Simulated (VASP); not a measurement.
OSZICAR of a VASP run on BaGaSnH (space group P3m1):

### OSZICAR
```
       N       E                     dE             d eps       ncg     rms          rms(c)
DAV:   1     0.292135739491E+03    0.29214E+03   -0.16376E+04  1263   0.192E+03
DAV:   2     0.175570107988E+02   -0.27458E+03   -0.27085E+03  1355   0.458E+02
DAV:   3    -0.142052603571E+02   -0.31762E+02   -0.31633E+02  1598   0.149E+02
DAV:   4    -0.155992710591E+02   -0.13940E+01   -0.13932E+01  1986   0.288E+01
DAV:   5    -0.156315302193E+02   -0.32259E-01   -0.32257E-01  1680   0.321E+00    0.555E+00
DAV:   6    -0.152625205186E+02    0.36901E+00   -0.54400E-01  1818   0.955E+00    0.306E+00
DAV:   7    -0.151824847794E+02    0.80036E-01   -0.61553E-01  1675   0.492E+00    0.669E-01
DAV:   8    -0.151829559361E+02   -0.47116E-03   -0.83302E-02  1459   0.230E+00    0.351E-01
DAV:   9    -0.151832366918E+02   -0.28076E-03   -0.75016E-03  1839   0.562E-01    0.779E-02
DAV:  10    -0.151832994604E+02   -0.62769E-04   -0.52250E-04  1586   0.180E-01    0.255E-02
DAV:  11    -0.151833140428E+02   -0.14582E-04   -0.63022E-05  1869   0.451E-02    0.107E-02
DAV:  12    -0.151833162655E+02   -0.22227E-05   -0.10092E-05  1487   0.263E-02    0.262E-03
DAV:  13    -0.151833159691E+02    0.29642E-06   -0.11644E-06  1363   0.888E-03    0.110E-03
DAV:  14    -0.151833158494E+02    0.11971E-06   -0.30880E-07  1295   0.354E-03    0.402E-04
DAV:  15    -0.151833158506E+02   -0.12169E-08   -0.49111E-08  1041   0.162E-03
   1 F= -.15183316E+02 E0= -.15183316E+02  d E =0.000000E+00
```

Q: Which electronic solver shows in the log?

A: It is blocked Davidson (ALGO = Normal, or the opening steps of other solvers). The INCAR had ALGO = Normal.

Q: Can the final energy be trusted as converged?

A: The calculation finished and met its thresholds. It stopped with EDIFF = 1E-7, NELM = 100 (PBEsol GGA, plane waves, VASP's PBE PAW potentials (set 64)).

The structure comes from a computed database's BaGaSnH entry (P3m1); how it stands against other phases isn't given here. It was relaxed first, which changed the volume by -7 %.
